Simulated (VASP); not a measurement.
Level of theory: PBE GGA with spin-orbit coupling, VASP's PBE PAW potentials (set 64) (plane waves; VASP 6.6.1).

VASP input:

INCAR:
```
! general
SYSTEM         =  KNbO3
PREC           =  Accurate
ENCUT          =  400
LREAL          =  .FALSE.   ! projection in real space or not
LASPH          =  .TRUE.

! electronic loop
EDIFF          =  1E-6
NELM           =  100
ALGO           =  Normal   ! blocked Davidson
LMAXMIX        =  4

! smearing
ISMEAR         =  0
SIGMA          =  0.01   ! width (eV)

! functional
GGA            =  PE   ! PBE
GGA_COMPAT     =  .FALSE.

! spin
MAGMOM         =  15*0.0
LSORBIT        =  .TRUE.
LNONCOLLINEAR  =  .TRUE.

! ions
ISIF           =  2

! output
LWAVE          =  .FALSE.
LCHARG         =  .FALSE.
LORBIT         =  11
```

POSCAR:
```
KNbO3
1
    4.0129700000     0.0000000000     0.0000000000
    0.0000000000     4.0129700000     0.0000000000
    0.0000000000     0.0000000000     4.1102900000
K Nb O
1 1 3
Direct
  0.5000000000   0.5000000000   0.4999500000
  0.0000000000   0.0000000000   0.0149200000
  0.5000000000   0.0000000000   0.9741400000
  0.0000000000   0.5000000000   0.9741400000
  0.0000000000   0.0000000000   0.4716500000
```

File KPOINTS:
```
Regular mesh
0
Gamma
 8 8 8
0 0 0
```

POTCAR, in this order: K_sv Nb_sv O (PBE.64 set). Program: vasp_ncl.

Output

### OUTCAR
```
 ion  position               nearest neighbor table
   1  0.500  0.500  0.500-   3 2.80   4 2.80   3 2.80   4 2.80   5 2.84   5 2.84   5 2.84   5 2.84
  LATTYP: Found a simple tetragonal cell.
 ALAT       =     4.0129700000
 C/A-ratio  =     1.0242513649
 Subroutine PRICEL returns:
 Original cell was already a primitive cell.
 Subroutine GETGRP returns: Found  8 space group operations
The static configuration has the point symmetry C_4v.
The dynamic configuration has the point symmetry C_4v.
The overall configuration has the point symmetry C_4v.
 Subroutine INISYM returns: Found  8 space group operations
 Subroutine IBZKPT returns following result:
 Found    120 irreducible k-points:

 Following reciprocal coordinates:
            Coordinates               Weight
  0.000000  0.000000  0.000000      1.000000
  0.125000  0.000000  0.000000      4.000000
  0.250000  0.000000  0.000000      4.000000
  0.375000  0.000000  0.000000      4.000000
  0.500000  0.000000  0.000000      2.000000
  0.125000  0.125000  0.000000      4.000000
  0.250000  0.125000  0.000000      8.000000
  0.375000  0.125000  0.000000      8.000000
  0.500000  0.125000  0.000000      4.000000
  0.250000  0.250000  0.000000      4.000000
  0.375000  0.250000  0.000000      8.000000
  0.500000  0.250000  0.000000      4.000000
  0.375000  0.375000  0.000000      4.000000
  0.500000  0.375000  0.000000      4.000000
  0.500000  0.500000  0.000000      1.000000
  0.000000  0.000000  0.125000      1.000000
  0.000000  0.000000 -0.125000      1.000000
  0.125000  0.000000  0.125000      4.000000
 -0.125000  0.000000 -0.125000      4.000000
  0.250000  0.000000  0.125000      4.000000
 -0.250000  0.000000 -0.125000      4.000000
  0.375000  0.000000  0.125000      4.000000
 -0.375000  0.000000 -0.125000      4.000000
  0.500000  0.000000  0.125000      2.000000
  0.500000  0.000000 -0.125000      2.000000
  0.125000  0.125000  0.125000      4.000000
 -0.125000 -0.125000 -0.125000      4.000000
  0.250000  0.125000  0.125000      8.000000
 -0.250000 -0.125000 -0.125000      8.000000
  0.375000  0.125000  0.125000      8.000000
 -0.375000 -0.125000 -0.125000      8.000000
  0.500000  0.125000  0.125000      4.000000
  0.500000 -0.125000 -0.125000      4.000000
  0.250000  0.250000  0.125000      4.000000
 -0.250000 -0.250000 -0.125000      4.000000
  0.375000  0.250000  0.125000      8.000000
 -0.375000 -0.250000 -0.125000      8.000000
  0.500000  0.250000  0.125000      4.000000
  0.500000 -0.250000 -0.125000      4.000000
  0.375000  0.375000  0.125000      4.000000
   k-points           NKPTS =    120   k-points in BZ     NKDIM =    120   number of bands    NBANDS=     48
   number of dos      NEDOS =    301   number of ions     NIONS =      5
   total plane-waves  NPLWV =  21952
   dimension x,y,z NGX =    28 NGY =   28 NGZ =   28
   dimension x,y,z NGXF=    56 NGYF=   56 NGZF=   56
   ions per type =               1   1   3
   PREC   = accura    normal or accurate (medium, high low for compatibility)
   ISTART =      0    job   : 0-new  1-cont  2-samecut
   ICHARG =      2    charge: 1-file 2-atom 10-const
   ISPIN  =      1    spin polarized calculation?
   LNONCOLLINEAR =      T non collinear calculations
   LSORBIT =      T    spin-orbit coupling
   INIWAV =      1    electr: 0-lowe 1-rand  2-diag
   ENCUT  =  400.0 eV  29.40 Ry    5.42 a.u.   6.54  6.54  6.70*2*pi/ulx,y,z
   NELM   =    100;   NELMIN=  2; NELMDL= -5     # of ELM steps
   EDIFF  = 0.1E-05   stopping-criterion for ELM
   LREAL  =      F    real-space projection
   NLSPLINE    = F    spline interpolate recip. space projectors
...
```

File OSZICAR:
```
       N       E                     dE             d eps       ncg     rms          rms(c)
DAV:   1     0.354409537798E+03    0.35441E+03   -0.19207E+04 11520   0.138E+03
DAV:   2    -0.190549466919E+02   -0.37346E+03   -0.36371E+03 14960   0.490E+02
DAV:   3    -0.467009522561E+02   -0.27646E+02   -0.27440E+02 18000   0.125E+02
DAV:   4    -0.481469678731E+02   -0.14460E+01   -0.14434E+01 18672   0.259E+01
DAV:   5    -0.481984477785E+02   -0.51480E-01   -0.51464E-01 19384   0.436E+00    0.194E+01
DAV:   6    -0.391584922393E+02    0.90400E+01   -0.47161E+01 15544   0.517E+01    0.838E+00
DAV:   7    -0.390257856796E+02    0.13271E+00   -0.46637E+00 17616   0.156E+01    0.456E+00
DAV:   8    -0.390168077411E+02    0.89779E-02   -0.45222E-01 18544   0.565E+00    0.136E+00
DAV:   9    -0.390127116177E+02    0.40961E-02   -0.72946E-02 16712   0.237E+00    0.609E-01
DAV:  10    -0.390136686355E+02   -0.95702E-03   -0.12098E-02 14040   0.928E-01    0.160E-01
DAV:  11    -0.390140447409E+02   -0.37611E-03   -0.15134E-03 19600   0.292E-01    0.836E-02
DAV:  12    -0.390140503114E+02   -0.55705E-05   -0.10016E-04 16744   0.729E-02    0.420E-02
DAV:  13    -0.390140796975E+02   -0.29386E-04   -0.65076E-05 15648   0.596E-02    0.149E-02
DAV:  14    -0.390140782783E+02    0.14192E-05   -0.28097E-05 16096   0.538E-02    0.991E-03
DAV:  15    -0.390140778409E+02    0.43738E-06   -0.18022E-06 11472   0.128E-02
   1 F= -.39014078E+02 E0= -.39014078E+02  d E =-.246053E-35  mag=     0.0000    -0.0000    -0.0000
```

OUTCAR:
```
------------------------ aborting loop because EDIFF is reached ----------------------------------------
  FORCE on cell =-STRESS in cart. coord.  units (eV):
  Direction    XX          YY          ZZ          XY          YZ          ZX
  --------------------------------------------------------------------------------------
  Total       -2.1636893     -2.1636893     -1.9827376      0.0000000      0.0000000      0.0000000
  in kB      -52.3722447    -52.3722447    -47.9922970      0.0000000      0.0000000      0.0000000
  external PRESSURE =     -50.9122621 kB  Pullay stress =       0.0000000 kB
  volume of cell :       66.19
      direct lattice vectors                 reciprocal lattice vectors
     4.012970000  0.000000000  0.000000000     0.249191995  0.000000000  0.000000000
     0.000000000  4.012970000  0.000000000     0.000000000  0.249191995  0.000000000
     0.000000000  0.000000000  4.110290000     0.000000000  0.000000000  0.243291836
 POSITION                                       TOTAL-FORCE (eV/Angst)
 -----------------------------------------------------------------------------------
      2.00649      2.00649      2.05494         0.000000      0.000000     -0.015768
      0.00000      0.00000      0.06133        -0.000000      0.000000      0.228611
      2.00649      0.00000      4.00400        -0.000000      0.000000      0.086322
      0.00000      2.00649      4.00400        -0.000000     -0.000000      0.086322
      0.00000      0.00000      1.93862        -0.000000      0.000000     -0.385488
 -----------------------------------------------------------------------------------
    total drift:                                0.000000     -0.000000     -0.000478
  FREE ENERGIE OF THE ION-ELECTRON SYSTEM (eV)
  ---------------------------------------------------
  free  energy   TOTEN  =       -39.0140778409 eV

  energy  without entropy=      -39.0140778409  energy(sigma->0) =      -39.01407784

 total charge

# of ion       s       p       d       tot
------------------------------------------
    1        1.960   5.600   0.043   7.602
    2        2.200   6.127   2.033  10.360
    3        1.591   3.494   0.000   5.085
    4        1.591   3.494   0.000   5.085
    5        1.596   3.482   0.000   5.078
--------------------------------------------------
tot          8.939  22.197   2.076  33.212

 magnetization (x)

# of ion       s       p       d       tot
------------------------------------------
    1        0.000   0.000   0.000   0.000
    2        0.000   0.000  -0.000  -0.000
    3       -0.000   0.000   0.000  -0.000
    4        0.000   0.000   0.000   0.000
    5        0.000   0.000   0.000   0.000
--------------------------------------------------
tot          0.000   0.000  -0.000  -0.000

 magnetization (y)

# of ion       s       p       d       tot
------------------------------------------
    1       -0.000   0.000   0.000  -0.000
    2        0.000   0.000   0.000   0.000
    3        0.000   0.000   0.000   0.000
    4        0.000  -0.000   0.000  -0.000
    5        0.000   0.000   0.000   0.000
--------------------------------------------------
tot         -0.000  -0.000   0.000  -0.000

 magnetization (z)

# of ion       s       p       d       tot
------------------------------------------
    1       -0.000   0.000  -0.000  -0.000
    2       -0.000   0.000   0.000  -0.000
    3        0.000   0.000   0.000   0.000
    4        0.000   0.000   0.000   0.000
    5        0.000   0.000   0.000   0.000
--------------------------------------------------
tot         -0.000   0.000  -0.000   0.000

 Ion:    1  E_soc:     -0.0079366

 Ion:    2  E_soc:     -0.1565162

 Ion:    3  E_soc:     -0.0003122

 Ion:    4  E_soc:     -0.0003122

 Ion:    5  E_soc:     -0.0003100
```
(Selected blocks of OUTCAR.)

**OUTCAR**
```
 val. band max:        3.1057061695   @ k =   0.5000   0.5000   0.3750

 cond. band min:       4.6481895681   @ k =   0.0000   0.0000   0.0000


 Fermi energy:         3.1901631703

 k-point     1 :       0.0000    0.0000    0.0000
  band No.  band energies     occupation
      1     -51.8892      1.00000
      2     -51.8892      1.00000
      3     -29.3351      1.00000
      4     -29.3351      1.00000
      5     -27.3268      1.00000
      6     -27.3268      1.00000
      7     -27.2581      1.00000
      8     -27.2581      1.00000
      9     -24.3397      1.00000
     10     -24.3397      1.00000
     11     -14.0462      1.00000
     12     -14.0462      1.00000
     13     -13.5932      1.00000
     14     -13.5932      1.00000
     15     -13.5722      1.00000
     16     -13.5722      1.00000
     17      -8.0478      1.00000
     18      -8.0478      1.00000
     19      -7.7910      1.00000
     20      -7.7910      1.00000
     21      -7.7833      1.00000
     22      -7.7833      1.00000
     23       0.6671      1.00000
     24       0.6671      1.00000
     25       0.8556      1.00000
     26       0.8556      1.00000
     27       0.8795      1.00000
     28       0.8795      1.00000
     29       1.5602      1.00000
     30       1.5602      1.00000
     31       1.5847      1.00000
     32       1.5847      1.00000
     33       1.9388      1.00000
     34       1.9388      1.00000
     35       2.0387      1.00000
     36       2.0387      1.00000
     37       2.2343      1.00000
     38       2.2343      1.00000
     39       2.2715      1.00000
     40       2.2715      1.00000
     41       4.6482      0.00000
     42       4.6482      0.00000
     43       5.2590      0.00000
     44       5.2590      0.00000
     45       5.3393      0.00000
     46       5.3393      0.00000
     47       8.4201      0.00000
     48       8.4501      0.00000

 k-point     2 :       0.1250    0.0000    0.0000
  band No.  band energies     occupation
...
```

At this cut-off the stress carries a Pulay error, which pulls relaxed volumes low.

The structure comes from a computed database's KNbO3 entry (P4mm); how it stands against other phases isn't given here. The cell was not relaxed at this level. The run is one of a series of settings (GGA_COMPAT = .FALSE., LNONCOLLINEAR = .TRUE., LSORBIT = .TRUE., MAGMOM = 0.0 0.0 0.0 0.0 0.0 0.0 0.0 0.0 0.0 0.0 0.0 0.0 0.0 0.0 0.0, program vasp_ncl against the base run), some of them coarse on purpose.
